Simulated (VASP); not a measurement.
# Be2Re (Fd-3m) in VASP: notebook

Be2Re is run at these levels: PBE; tasks: relaxation of cell and atoms, single point.

Everything below comes from runs of VASP 6.6.1. Logs are shortened: lines on timing, memory, paths and dates and some standing lists are left out, and cuts for length are marked.

## 1. The cell of the first run

Symmetry: Fd-3m, No. 227, cubic system. The conventional cell has a = 6.732 Å, b = 6.732 Å, c = 6.732 Å, α = 90.00°, β = 90.00°, γ = 90.00°. Be (site symmetry -3m) has 6 Be at 2.38 Å and 6 Re at 2.79 Å within 3.1 Å. Within 3.7 Å of Re (site symmetry -43m) lie 12 Be at 2.79 Å and 4 Re at 2.91 Å.

The cell was generated, and may not be a known phase.

## 2. Relaxation of cell and atoms, PBE

Input file INCAR:

```
PREC = Accurate
ENCUT = 600
EDIFF = 1E-7
ISMEAR = 0
SIGMA = 0.1
LREAL = F
LASPH = T
NELM = 120
ALGO = Normal
ISIF = 3
LWAVE = F
LCHARG = F
GGA = PE
IBRION = 2
NSW = 90
EDIFFG = -0.04
GGA_COMPAT = F
NELMIN = 4
```

Input file KPOINTS:

```
Automatic mesh
0
Gamma
  4 4 4
```

Input file POSCAR:

```
Be2Re
1.0
    0.0000000000      3.3657572300      3.3657572300
    3.3657572300      0.0000000000      3.3657572300
    3.3657572300      3.3657572300      0.0000000000
Be Re
4 2
Direct
    0.6250000000      0.6250000000      0.6250000000
    0.6250000000      0.6250000000      0.1250000000
    0.6250000000      0.1250000000      0.6250000000
    0.1250000000      0.6250000000      0.6250000000
    0.0000000000      0.0000000000      0.0000000000
    0.2500000000      0.2500000000      0.2500000000
```

Potentials or basis: VASP PAW PBE potentials, release 64 (Be, Re).

On the command line:

```
> cat potpaw_PBE.64/Be/POTCAR potpaw_PBE.64/Re/POTCAR > POTCAR
> mpirun -np 1 vasp_std > vasp.out
```

OUTCAR:

```text
PREC = Accurate
   ENCUT = 600
   EDIFF = 1E-7
   ISMEAR = 0
   LREAL = F
   LASPH = T
   NELM = 120
   ISIF = 3
   GGA = PE
   IBRION = 2
   NSW = 90
   EDIFFG = -0.04
   NELMIN = 4

 ion  position               nearest neighbor table
   1  0.625  0.625  0.625-   2 2.38   3 2.38   4 2.38   2 2.38   3 2.38   4 2.38   6 2.79   5 2.79
                             6 2.79   5 2.79   6 2.79   5 2.79
   2  0.625  0.625  0.125-   1 2.38   1 2.38   3 2.38   4 2.38   3 2.38   4 2.38   6 2.79   5 2.79
                             6 2.79   5 2.79   6 2.79   5 2.79
   3  0.625  0.125  0.625-   1 2.38   2 2.38   1 2.38   2 2.38   4 2.38   4 2.38   5 2.79   6 2.79
                             5 2.79   6 2.79   6 2.79   5 2.79
   4  0.125  0.625  0.625-   1 2.38   2 2.38   3 2.38   1 2.38   2 2.38   3 2.38   5 2.79   6 2.79
                             5 2.79   5 2.79   6 2.79   6 2.79
   5  0.000  0.000  0.000-   1 2.79   2 2.79   3 2.79   1 2.79   2 2.79   4 2.79   1 2.79   3 2.79
                             4 2.79   2 2.79   3 2.79   4 2.79   6 2.91   6 2.91   6 2.91   6 2.91
   6  0.250  0.250  0.250-   2 2.79   3 2.79   4 2.79   1 2.79   3 2.79   4 2.79   1 2.79   2 2.79
                             4 2.79   1 2.79   2 2.79   3 2.79   5 2.91   5 2.91   5 2.91   5 2.91

  LATTYP: Found a face centered cubic cell.
 ALAT       =     6.7315144600

  Lattice vectors:

 A1 = (   0.0000000000,   3.3657572300,   3.3657572300)
 A2 = (   3.3657572300,   0.0000000000,   3.3657572300)
 A3 = (   3.3657572300,   3.3657572300,   0.0000000000)

Analysis of symmetry for initial positions (statically):
=====================================================================
 Subroutine PRICEL returns:
 Original cell was already a primitive cell.

 Routine SETGRP: Setting up the symmetry group for a
 face centered cubic supercell.

 Subroutine GETGRP returns: Found 48 space group operations
 (whereof 24 operations were pure point group operations)
 out of a pool of 48 trial point group operations.

The static configuration has the point symmetry T_d .
 The point group associated with its full space group is O_h .

Analysis of symmetry for dynamics (positions and initial velocities):
=====================================================================
 Subroutine PRICEL returns:
 Original cell was already a primitive cell.

 Routine SETGRP: Setting up the symmetry group for a
 face centered cubic supercell.

 Subroutine GETGRP returns: Found 48 space group operations
 (whereof 24 operations were pure point group operations)
 out of a pool of 48 trial point group operations.

The dynamic configuration has the point symmetry T_d .
[... 87 lines left out ...]
   LSORBIT =      F    spin-orbit coupling
   LASPH  =      T    aspherical Exc in radial PAW
   ENCUT  =  600.0 eV  44.10 Ry    6.64 a.u.   9.51  9.51  9.51*2*pi/ulx,y,z
   NELM   =    120;   NELMIN=  4; NELMDL= -5     # of ELM steps
   EDIFF  = 0.1E-06   stopping-criterion for ELM
   LREAL  =      F    real-space projection
   EDIFFG = -.4E-01   stopping-criterion for IOM
   NSW    =     90    number of steps for IOM
   IBRION =      2    ionic relax: 0-MD 1-quasi-New 2-CG
   NFREE  =      1    steps in history (QN), initial steepest desc. (CG)
   ISIF   =      3    stress and relaxation
   ISYM   =      2    0-nonsym 1-usesym 2-fastsym
   POTIM  = 0.5000    time-step for ionic-motion
   TEBEG  =    0.0;   TEEND  =   0.0 temperature during run
   PSTRESS=    0.0 pullay stress
   NELECT =      22.0000    total number of electrons
   NUPDOWN=      -1.0000    fix difference up-down
   EMIN   =  10.00;   EMAX   =-10.00  energy-range for DOS
   EFERMI =   0.00;   METHOD = LEGACY
   ISMEAR =     0;   SIGMA  =   0.10  broadening in eV -4-tet -1-fermi 0-gaus
   EFERMI_NEDOS =   21; number of points for ismear=-14 and -15
   IALGO  =     38    algorithm
   IMIX   =      4    mixing-type and parameters
     AMIX     =   0.40;   BMIX     =  1.00
     AMIX_MAG =   1.60;   BMIX_MAG =  1.00
  volume/ion in A,a.u.               =      12.71        85.77
  Fermi-wavevector in a.u.,A,eV,Ry     =   1.081740  2.044192 15.921016  1.170162
  Thomas-Fermi vector in A             =   2.217764
   LORBIT       =      0    0 simple, 1 ext, 2 COOP (PROOUT), +10 PAW based schemes
   GGA     = PE    functional components
   LHFCALC =     F    Hartree Fock is set to
   AEXX    =    0.0000 exact exchange contribution
   IVDW    =     0    specifies the selected vdW correction
   LEPSILON=     F    determine dielectric tensor
   LRPA    =     F    only Hartree local field effects (RPA)
 conjugate gradient relaxation of ions
 non-spin polarized calculation
 Gauss-broadening in eV      SIGMA  =   0.10
  energy-cutoff  :      600.00
  volume of cell :       76.26
 maximum number of plane-waves:      2637
 NGX is ok and might be reduce to    40
   NGX = 19   NGY = 19   NGZ = 19

--------------------------------------- Ionic step        1  -------------------------------------------

 number of electron      22.0000001 magnetization

 Free energy of the ion-electron system (eV)
  ---------------------------------------------------
  ext. energy  EPLUGINS =         0.00000000
  ---------------------------------------------------
  free energy    TOTEN  =       -39.60889121 eV

  energy without entropy =      -39.57276183  energy(sigma->0) =      -39.59082652

------------------------ aborting loop because EDIFF is reached ----------------------------------------

  FORCE on cell =-STRESS in cart. coord.  units (eV):
  Direction    XX          YY          ZZ          XY          YZ          ZX
  --------------------------------------------------------------------------------------
  -------------------------------------------------------------------------------------
  Total      -17.3117604    -17.3117604    -17.3117604     -0.0000000     -0.0000000     -0.0000000
  in kB     -363.7252551   -363.7252551   -363.7252551     -0.0000000     -0.0000000     -0.0000000
  external PRESSURE =    -363.7252551 kB  Pullay stress =       0.0000000 kB
[... 107 lines left out ...]
--------------------------------------- Ionic step        4  -------------------------------------------

 number of electron      22.0000000 magnetization

 Free energy of the ion-electron system (eV)
  ---------------------------------------------------
  ext. energy  EPLUGINS =         0.00000000
  ---------------------------------------------------
  free energy    TOTEN  =       -42.01944906 eV

  energy without entropy =      -41.98454287  energy(sigma->0) =      -42.00199596

 E-fermi :   7.7119     XC(G=0): -12.2596

 val. band max:        7.7045561801   @ k =   0.5000   0.5000   0.0000
 cond. band min:       7.7267524945   @ k =  -0.2500   0.5000   0.2500
 fundamental gap:      0.0221963143
 Fermi energy:         7.7118727054

 k-point     1 :       0.0000    0.0000    0.0000
  band No.  band energies     occupation
      1      -3.1331      2.00000
      2       2.5244      2.00000
      3       2.5244      2.00000
      4       3.6519      2.00000
      5       3.6519      2.00000
      6       3.6519      2.00000
      7       4.0139      2.00000
      8       4.0139      2.00000
      9       4.0139      2.00000
     10       4.1157      2.00000
     11       9.2034      0.00000
     12       9.2034      0.00000
     13      11.0058      0.00000
     14      13.5448      0.00000
[... 158 lines left out ...]
  FREE ENERGIE OF THE ION-ELECTRON SYSTEM (eV)
  ---------------------------------------------------
  free  energy   TOTEN  =       -42.0194490576 eV

  energy  without entropy=      -41.9845428722  energy(sigma->0) =      -42.00199596

 reached required accuracy - stopping structural energy minimisation
```

OSZICAR:

```text
N       E                     dE             d eps       ncg     rms          rms(c)
DAV:   1     0.430490456579E+02    0.43049E+02   -0.10467E+04   480   0.164E+03
DAV:   2    -0.379042383848E+02   -0.80953E+02   -0.78762E+02   433   0.287E+02
DAV:   3    -0.437942124904E+02   -0.58900E+01   -0.56694E+01   466   0.806E+01
[... 46 lines left out ...]
DAV:   4    -0.420194482221E+02    0.13936E-04   -0.11383E-04   410   0.940E-02    0.115E-02
DAV:   5    -0.420194469413E+02    0.12808E-05   -0.10336E-05   456   0.907E-02    0.133E-02
DAV:   6    -0.420194493733E+02   -0.24320E-05   -0.38044E-06   417   0.501E-02    0.991E-04
DAV:   7    -0.420194490528E+02    0.32055E-06   -0.20855E-07   181   0.904E-03    0.200E-03
DAV:   8    -0.420194490576E+02   -0.48308E-08   -0.73101E-08   141   0.995E-03
   4 F= -.42019449E+02 E0= -.42001996E+02  d E =-.241056E+01
```

CONTCAR:

```text
Be2Re
   1.00000000000000
     0.0000000000000000    3.0952160460486837    3.0952160460486837
     3.0952160460486837    0.0000000000000000    3.0952160460486837
     3.0952160460486837    3.0952160460486837   -0.0000000000000000
  Be              Re
     4     2
Direct
     0.6250000000000000    0.6250000000000000    0.6250000000000000
     0.6250000000000000    0.6250000000000000    0.1250000000000000
     0.6250000000000000    0.1250000000000000    0.6250000000000000
     0.1250000000000000    0.6250000000000000    0.6250000000000000
     1.0000000000000000    0.0000000000000000    1.0000000000000000
     0.2500000000000000    0.2500000000000000    0.2500000000000000

  0.00000000E+00  0.00000000E+00  0.00000000E+00
  0.00000000E+00  0.00000000E+00  0.00000000E+00
  0.00000000E+00  0.00000000E+00  0.00000000E+00
  0.00000000E+00  0.00000000E+00  0.00000000E+00
  0.00000000E+00  0.00000000E+00  0.00000000E+00
  0.00000000E+00  0.00000000E+00  0.00000000E+00
```

Wall time 2.8 min (1 thread of Intel Xeon 8481C, shared host); peak memory 0.24 GiB.

What came out:

```
Free energy                           : -42.0194 eV
Relaxed volume                        : 9.88 Å³/atom
Relaxed cell                          : a = 4.377 Å, b = 4.377 Å, c = 4.377 Å, α = 60.00°, β = 60.00°, γ = 60.00°
Space group after relaxing (to 0.1 Å) : Fd-3m (No. 227)
Energy gained by relaxing             : 401.8 meV/atom
Ionic steps                           : 4
Pressure after relaxing               : -0.4 GPa
Band gap on the k mesh                : zero (bands 11 and 12 overlap by 1.93 eV)
```

Step by step:
```
step  energy change (eV)  largest force (eV/Å)  pressure (GPa)  volume (Å³)
   1              0.0000                0.0000          -36.37        76.26
   2             -0.4059                0.0000           71.85        48.64
   3             -2.4080                0.0000           -1.87        59.67
   4             -2.4106                0.0000           -0.40        59.31
```

Final structure:
```xyz
6
Lattice="0.0000 3.0952 3.0952 3.0952 0.0000 3.0952 3.0952 3.0952 0.0000" Properties=species:S:1:pos:R:3 pbc="T T T"
Be    3.8690    3.8690    3.8690
Be    2.3214    2.3214    3.8690
Be    2.3214    3.8690    2.3214
Be    3.8690    2.3214    2.3214
Re    3.0952    6.1904    3.0952
Re    1.5476    1.5476    1.5476
```

Caveat: the k points lie up to 0.44 Å⁻¹ apart in the final cell, too coarse for converged energies and pressures of a metal; the volume moved by over 15 % at a fixed basis, so the end points are rough; spin-orbit coupling is left out, which moves the levels of the heavy elements.

## 3. Single point, PBE

This run uses another cell than the first one, of 9.87 Å³/atom.

Input file INCAR:

```
PREC = Accurate
ENCUT = 600
EDIFF = 1E-6
ISMEAR = 0
SIGMA = 0.1
LREAL = False
LASPH = True
NELM = 120
ALGO = Normal
ISIF = 2
LWAVE = False
LCHARG = False
GGA = PE
NBANDS = 20
GGA_COMPAT = False
```

Input file KPOINTS:

```
regular mesh
0
Gamma
  4 4 4
```

POSCAR, as its differences from that of step 2:

```diff
@@ -2,5 +2,5 @@
 1.0
-    0.0000000000      3.3657572300      3.3657572300
-    3.3657572300      0.0000000000      3.3657572300
-    3.3657572300      3.3657572300      0.0000000000
+    0.0000000000      3.0934793086      3.0934793086
+    3.0934793086      0.0000000000      3.0934793086
+    3.0934793086      3.0934793086      0.0000000000
 Be Re
```

Potentials or basis: VASP PAW PBE potentials, release 64 (Be, Re).

On the command line:

```
> cat potpaw_PBE.64/Be/POTCAR potpaw_PBE.64/Re/POTCAR > POTCAR
> mpirun -np 1 vasp_std > vasp.out
```

OUTCAR:

```text
PREC = Accurate
   ENCUT = 600
   EDIFF = 1E-6
   ISMEAR = 0
   LREAL = False
   LASPH = True
   NELM = 120
   ISIF = 2
   GGA = PE

 ion  position               nearest neighbor table
   1  0.625  0.625  0.625-   2 2.19   3 2.19   4 2.19   2 2.19   3 2.19   4 2.19   6 2.56   5 2.56
                             6 2.56   5 2.56   6 2.56   5 2.56
   2  0.625  0.625  0.125-   1 2.19   1 2.19   3 2.19   4 2.19   3 2.19   4 2.19   6 2.56   5 2.56
                             6 2.56   5 2.56   6 2.56   5 2.56
   3  0.625  0.125  0.625-   1 2.19   2 2.19   1 2.19   2 2.19   4 2.19   4 2.19   6 2.56   5 2.56
                             6 2.56   5 2.56   6 2.56   5 2.56
[... 381 lines left out ...]
  Total        0.0074588      0.0074588      0.0074588      0.0000000     -0.0000000     -0.0000000
  in kB        0.2018395      0.2018395      0.2018395      0.0000000     -0.0000000     -0.0000000
  external PRESSURE =       0.2018395 kB  Pullay stress =       0.0000000 kB

 VOLUME and BASIS-vectors are now :
 -----------------------------------------------------------------------------
  energy-cutoff  :      600.00
  volume of cell :       59.21
      direct lattice vectors                 reciprocal lattice vectors
     0.000000000  3.093479309  3.093479309    -0.161630304  0.161630304  0.161630304
     3.093479309  0.000000000  3.093479309     0.161630304 -0.161630304  0.161630304
     3.093479309  3.093479309  0.000000000     0.161630304  0.161630304 -0.161630304

 POSITION                                       TOTAL-FORCE (eV/Angst)
 -----------------------------------------------------------------------------------
      3.86685      3.86685      3.86685        -0.000000      0.000000      0.000000
      2.32011      2.32011      3.86685        -0.000000      0.000000      0.000000
      2.32011      3.86685      2.32011        -0.000000      0.000000      0.000000
      3.86685      2.32011      2.32011        -0.000000      0.000000      0.000000
      0.00000      0.00000      0.00000         0.000000      0.000000      0.000000
      1.54674      1.54674      1.54674        -0.000000     -0.000000     -0.000000
 -----------------------------------------------------------------------------------
    total drift:                               -0.000000     -0.000000     -0.000000

  FREE ENERGIE OF THE ION-ELECTRON SYSTEM (eV)
  ---------------------------------------------------
  free  energy   TOTEN  =       -42.0181602756 eV

  energy  without entropy=      -41.9832712934  energy(sigma->0) =      -42.00071578
```

OSZICAR:

```text
N       E                     dE             d eps       ncg     rms          rms(c)
DAV:   1     0.490009492111E+02    0.49001E+02   -0.10549E+04   632   0.129E+03
DAV:   2    -0.431973706791E+02   -0.92198E+02   -0.86207E+02   592   0.326E+02
DAV:   3    -0.473452704290E+02   -0.41479E+01   -0.40318E+01   588   0.807E+01
DAV:   4    -0.474189943657E+02   -0.73724E-01   -0.73002E-01   568   0.843E+00
DAV:   5    -0.474206970329E+02   -0.17027E-02   -0.16994E-02   592   0.194E+00    0.501E+01
DAV:   6    -0.422083597474E+02    0.52123E+01   -0.15040E+01   624   0.805E+01    0.612E+00
DAV:   7    -0.420888620037E+02    0.11950E+00   -0.82266E-01   568   0.884E+00    0.594E+00
DAV:   8    -0.420187717335E+02    0.70090E-01   -0.56242E-02   552   0.169E+00    0.362E-01
DAV:   9    -0.420181401203E+02    0.63161E-03   -0.57763E-03   576   0.126E+00    0.188E-01
DAV:  10    -0.420181519445E+02   -0.11824E-04   -0.31597E-04   576   0.156E-01    0.503E-02
DAV:  11    -0.420181600613E+02   -0.81168E-05   -0.38473E-05   568   0.575E-02    0.931E-03
DAV:  12    -0.420181602756E+02   -0.21423E-06   -0.57339E-07   312   0.254E-02
   1 F= -.42018160E+02 E0= -.42000716E+02  d E =-.348890E-01
```

stdout:

```text
POSCAR found type information on POSCAR BeRe
 POSCAR found :  2 types and       6 ions
 scaLAPACK will be used
 LDA part: xc-table for (Slater+PW92), standard interpolation
 POSCAR, INCAR and KPOINTS ok, starting setup
 FFT: planning ... GRIDC
 FFT: planning ... GRID_SOFT
 FFT: planning ... GRID
 WAVECAR not read
 entering main loop
```

It took 13 s on 1 thread of Intel Xeon (Emerald Rapids), shared host; peak memory 0.2 GiB.

Results:

```
Free energy            : -42.0182 eV
Pressure               : 0.0 GPa
Band gap on the k mesh : zero (bands 11 and 12 overlap by 1.93 eV)
```

Caveat: the k points lie up to 0.44 Å⁻¹ apart, too coarse for converged energies and pressures of a metal; spin-orbit coupling is left out, which moves the levels of the heavy elements.

(Part 1 of 2 ends here.)

The gap in the log of VASP goes by the Fermi energy; the results here count the filled bands.